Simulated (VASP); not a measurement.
OSZICAR of a VASP finite-difference run for elastic constants (IBRION = 6, ISIF = 3) on P (relaxed from the omega structure, space group P6/mmm):

File OSZICAR:
```
...
       N       E                     dE             d eps       ncg     rms          rms(c)
DAV:   1    -0.156350786303E+02   -0.64544E-02   -0.33648E-01  3916   0.396E+00    0.308E-01
DAV:   2    -0.156333760523E+02    0.17026E-02   -0.11741E-02  4372   0.850E-01    0.191E-01
DAV:   3    -0.156314742562E+02    0.19018E-02   -0.34779E-03  4295   0.387E-01    0.262E-02
DAV:   4    -0.156314794761E+02   -0.52199E-05   -0.19449E-04  4046   0.112E-01    0.177E-02
DAV:   5    -0.156314634623E+02    0.16014E-04   -0.16124E-05  4519   0.270E-02    0.297E-03
DAV:   6    -0.156314620387E+02    0.14237E-05   -0.16300E-06  4277   0.935E-03    0.170E-03
DAV:   7    -0.156314619573E+02    0.81400E-07   -0.30152E-08  2555   0.148E-03
  10 F= -.15631462E+02 E0= -.15631451E+02  d E =-.322596E-04
       N       E                     dE             d eps       ncg     rms          rms(c)
DAV:   1    -0.156353712585E+02   -0.39092E-02   -0.34689E-01  3928   0.359E+00    0.417E-01
DAV:   2    -0.156330594898E+02    0.23118E-02   -0.11779E-02  4225   0.790E-01    0.242E-01
DAV:   3    -0.156314576376E+02    0.16019E-02   -0.31981E-03  4295   0.382E-01    0.326E-02
DAV:   4    -0.156314627647E+02   -0.51271E-05   -0.14690E-04  4014   0.991E-02    0.233E-02
DAV:   5    -0.156314622979E+02    0.46683E-06   -0.25154E-06  5134   0.117E-02    0.645E-03
DAV:   6    -0.156314621173E+02    0.18058E-06   -0.52040E-07  4025   0.509E-03    0.152E-03
DAV:   7    -0.156314621185E+02   -0.12327E-08   -0.22825E-08  2373   0.128E-03
  11 F= -.15631462E+02 E0= -.15631451E+02  d E =-.322798E-04
       N       E                     dE             d eps       ncg     rms          rms(c)
DAV:   1    -0.156332054847E+02   -0.17434E-02   -0.25603E-01  3908   0.320E+00    0.274E-01
DAV:   2    -0.156325096810E+02    0.69580E-03   -0.86644E-03  4342   0.671E-01    0.167E-01
DAV:   3    -0.156316261832E+02    0.88350E-03   -0.16530E-03  4382   0.276E-01    0.222E-02
DAV:   4    -0.156316280186E+02   -0.18354E-05   -0.76277E-05  4048   0.710E-02    0.153E-02
DAV:   5    -0.156316286478E+02   -0.62925E-06   -0.81153E-06  4691   0.190E-02    0.212E-03
DAV:   6    -0.156316297634E+02   -0.11155E-05   -0.65697E-07  4114   0.594E-03    0.133E-03
DAV:   7    -0.156316299564E+02   -0.19302E-06   -0.15304E-08  2415   0.102E-03    0.537E-04
DAV:   8    -0.156316301234E+02   -0.16702E-06   -0.23536E-09  2202   0.394E-04    0.117E-04
DAV:   9    -0.156316301646E+02   -0.41204E-07   -0.62964E-10  2091   0.185E-04
  12 F= -.15631630E+02 E0= -.15631597E+02  d E =-.100174E-03
       N       E                     dE             d eps       ncg     rms          rms(c)
DAV:   1    -0.156351705645E+02   -0.35404E-02   -0.41561E-01  3946   0.405E+00    0.416E-01
DAV:   2    -0.156332402995E+02    0.19303E-02   -0.15126E-02  4309   0.890E-01    0.243E-01
DAV:   3    -0.156316282604E+02    0.16120E-02   -0.33183E-03  4355   0.388E-01    0.333E-02
DAV:   4    -0.156316316913E+02   -0.34308E-05   -0.15179E-04  4021   0.100E-01    0.232E-02
DAV:   5    -0.156316310951E+02    0.59621E-06   -0.26059E-06  5029   0.118E-02    0.718E-03
DAV:   6    -0.156316308392E+02    0.25588E-06   -0.66710E-07  4077   0.574E-03    0.162E-03
DAV:   7    -0.156316308419E+02   -0.27667E-08   -0.29867E-08  2379   0.145E-03
  13 F= -.15631631E+02 E0= -.15631597E+02  d E =-.100116E-03
       N       E                     dE             d eps       ncg     rms          rms(c)
DAV:   1    -0.156324482365E+02   -0.81740E-03   -0.25776E-01  2352   0.347E+00    0.237E-01
DAV:   2    -0.156329001372E+02   -0.45190E-03   -0.12405E-02  2757   0.877E-01    0.117E-01
DAV:   3    -0.156324570488E+02    0.44309E-03   -0.44938E-04  2717   0.150E-01    0.488E-02
DAV:   4    -0.156323629083E+02    0.94140E-04   -0.18964E-04  2722   0.934E-02    0.779E-03
DAV:   5    -0.156323629669E+02   -0.58555E-07   -0.13001E-05  2614   0.267E-02    0.507E-03
DAV:   6    -0.156323633419E+02   -0.37501E-06   -0.72577E-07  2668   0.668E-03    0.202E-03
DAV:   7    -0.156323638331E+02   -0.49122E-06   -0.80072E-08  1566   0.214E-03    0.495E-04
DAV:   8    -0.156323639425E+02   -0.10943E-06   -0.16285E-08  1482   0.111E-03    0.118E-04
DAV:   9    -0.156323639718E+02   -0.29280E-07   -0.26399E-09  1371   0.418E-04
  14 F= -.15632364E+02 E0= -.15632498E+02  d E =0.400971E-03
       N       E                     dE             d eps       ncg     rms          rms(c)
DAV:   1    -0.156308581579E+02    0.15058E-02   -0.37513E-01  2133   0.397E+00    0.218E-01
DAV:   2    -0.156323819297E+02   -0.15238E-02   -0.15926E-02  2720   0.974E-01    0.294E-02
DAV:   3    -0.156323669460E+02    0.14984E-04   -0.17878E-04  2600   0.107E-01    0.185E-02
DAV:   4    -0.156323639488E+02    0.29972E-05   -0.51028E-05  2650   0.506E-02    0.699E-03
DAV:   5    -0.156323641532E+02   -0.20437E-06   -0.14723E-05  2444   0.286E-02    0.731E-03
DAV:   6    -0.156323640049E+02    0.14829E-06   -0.10531E-06  2549   0.899E-03    0.229E-03
DAV:   7    -0.156323640045E+02    0.42462E-09   -0.13678E-07  1598   0.297E-03
  15 F= -.15632364E+02 E0= -.15632498E+02  d E =0.400912E-03
       N       E                     dE             d eps       ncg     rms          rms(c)
DAV:   1    -0.156319048098E+02    0.45920E-03   -0.19732E-01  1071   0.305E+00    0.875E-02
DAV:   2    -0.156326532508E+02   -0.74844E-03   -0.79060E-03  1365   0.695E-01    0.373E-02
DAV:   3    -0.156326536914E+02   -0.44055E-06   -0.88631E-05  1314   0.712E-02    0.225E-02
DAV:   4    -0.156326464427E+02    0.72487E-05   -0.13836E-05  1324   0.266E-02    0.186E-03
DAV:   5    -0.156326461141E+02    0.32858E-06   -0.15520E-06  1259   0.970E-03    0.140E-03
DAV:   6    -0.156326456326E+02    0.48158E-06   -0.37202E-07  1237   0.404E-03    0.411E-04
DAV:   7    -0.156326455298E+02    0.10278E-06   -0.65094E-08   717   0.193E-03    0.210E-04
DAV:   8    -0.156326454091E+02    0.12067E-06   -0.35446E-08   702   0.135E-03    0.657E-05
DAV:   9    -0.156326454032E+02    0.59457E-08   -0.10952E-08   639   0.867E-04
  16 F= -.15632645E+02 E0= -.15632784E+02  d E =0.415600E-03
       N       E                     dE             d eps       ncg     rms          rms(c)
DAV:   1    -0.156320463719E+02    0.59904E-03   -0.32328E-01  1098   0.402E+00    0.170E-01
DAV:   2    -0.156326485398E+02   -0.60217E-03   -0.71144E-03  1301   0.694E-01    0.431E-02
DAV:   3    -0.156326481174E+02    0.42237E-06   -0.69735E-05  1296   0.653E-02    0.279E-02
DAV:   4    -0.156326454805E+02    0.26369E-05   -0.10006E-05  1320   0.235E-02    0.256E-03
DAV:   5    -0.156326454328E+02    0.47702E-07   -0.82567E-07  1240   0.725E-03
  17 F= -.15632645E+02 E0= -.15632784E+02  d E =0.415651E-03
       N       E                     dE             d eps       ncg     rms          rms(c)
DAV:   1    -0.156317100018E+02    0.93548E-03   -0.19834E-01  3327   0.312E+00    0.165E-01
DAV:   2    -0.156324570588E+02   -0.74706E-03   -0.78830E-03  4296   0.719E-01    0.337E-02
DAV:   3    -0.156324469444E+02    0.10114E-04   -0.87937E-05  4358   0.750E-02    0.202E-02
DAV:   4    -0.156324425141E+02    0.44303E-05   -0.29044E-05  4199   0.376E-02    0.518E-03
DAV:   5    -0.156324422599E+02    0.25421E-06   -0.80908E-06  3912   0.209E-02    0.494E-03
DAV:   6    -0.156324422030E+02    0.56896E-07   -0.42333E-07  3926   0.547E-03
  18 F= -.15632442E+02 E0= -.15632594E+02  d E =0.456434E-03
       N       E                     dE             d eps       ncg     rms          rms(c)
DAV:   1    -0.156314329378E+02    0.10093E-02   -0.26554E-01  3348   0.331E+00    0.231E-01
DAV:   2    -0.156324650462E+02   -0.10321E-02   -0.11178E-02  4292   0.814E-01    0.550E-02
DAV:   3    -0.156324437097E+02    0.21337E-04   -0.15210E-04  4072   0.974E-02    0.298E-02
DAV:   4    -0.156324424183E+02    0.12914E-05   -0.32399E-05  4293   0.408E-02    0.973E-03
DAV:   5    -0.156324423135E+02    0.10482E-06   -0.83198E-06  3853   0.202E-02    0.594E-03
DAV:   6    -0.156324422710E+02    0.42465E-07   -0.44093E-07  3990   0.577E-03
  19 F= -.15632442E+02 E0= -.15632594E+02  d E =0.456492E-03
       N       E                     dE             d eps       ncg     rms          rms(c)
DAV:   1    -0.156318357429E+02    0.60657E-03   -0.19741E-01  1520   0.314E+00    0.963E-02
DAV:   2    -0.156325069686E+02   -0.67123E-03   -0.75695E-03  1941   0.709E-01    0.482E-02
DAV:   3    -0.156324864393E+02    0.20529E-04   -0.81697E-05  1909   0.731E-02    0.278E-02
DAV:   4    -0.156324543627E+02    0.32077E-04   -0.15528E-05  1922   0.274E-02    0.189E-03
DAV:   5    -0.156324512757E+02    0.30870E-05   -0.19995E-06  1763   0.106E-02    0.155E-03
DAV:   6    -0.156324492870E+02    0.19887E-05   -0.16834E-07  1278   0.300E-03    0.511E-04
DAV:   7    -0.156324481908E+02    0.10962E-05   -0.96930E-08  1039   0.213E-03    0.180E-04
DAV:   8    -0.156324476658E+02    0.52501E-06   -0.27847E-08   991   0.131E-03    0.777E-05
DAV:   9    -0.156324475797E+02    0.86134E-07   -0.75666E-09   934   0.667E-04
  20 F= -.15632448E+02 E0= -.15632580E+02  d E =0.398688E-03
       N       E                     dE             d eps       ncg     rms          rms(c)
DAV:   1    -0.156320005169E+02    0.44715E-03   -0.27879E-01  1529   0.379E+00    0.140E-01
DAV:   2    -0.156324506314E+02   -0.45011E-03   -0.58008E-03  1865   0.660E-01    0.457E-02
DAV:   3    -0.156324490017E+02    0.16298E-05   -0.63154E-05  1848   0.638E-02    0.291E-02
DAV:   4    -0.156324475988E+02    0.14029E-05   -0.98847E-06  1900   0.225E-02    0.453E-03
DAV:   5    -0.156324476129E+02   -0.14104E-07   -0.63544E-07  1702   0.659E-03
  21 F= -.15632448E+02 E0= -.15632581E+02  d E =0.398664E-03
```

Q: Which electronic solver shows in the log?

A: It is blocked Davidson (ALGO = Normal, or the opening steps of other solvers). The INCAR had ALGO = Normal.

Q: Can the final energy be trusted as converged?

A: Electronically, yes: the calculation finished and met its thresholds. But the last step has an atom displaced for the finite differences, so its energy isn't that of the relaxed structure. It stopped with EDIFF = 1E-7, NELM = 100 (PBEsol GGA, plane waves, VASP's PBE PAW potentials (set 64)).

The structure was generated: P was put into the omega type (P6/mmm), which need not be its known phase. It was relaxed first, but stresses of up to about 5.5 GPa remain in the undistorted cell. It also has imaginary modes at Γ, so it is held by symmetry and is not a minimum.
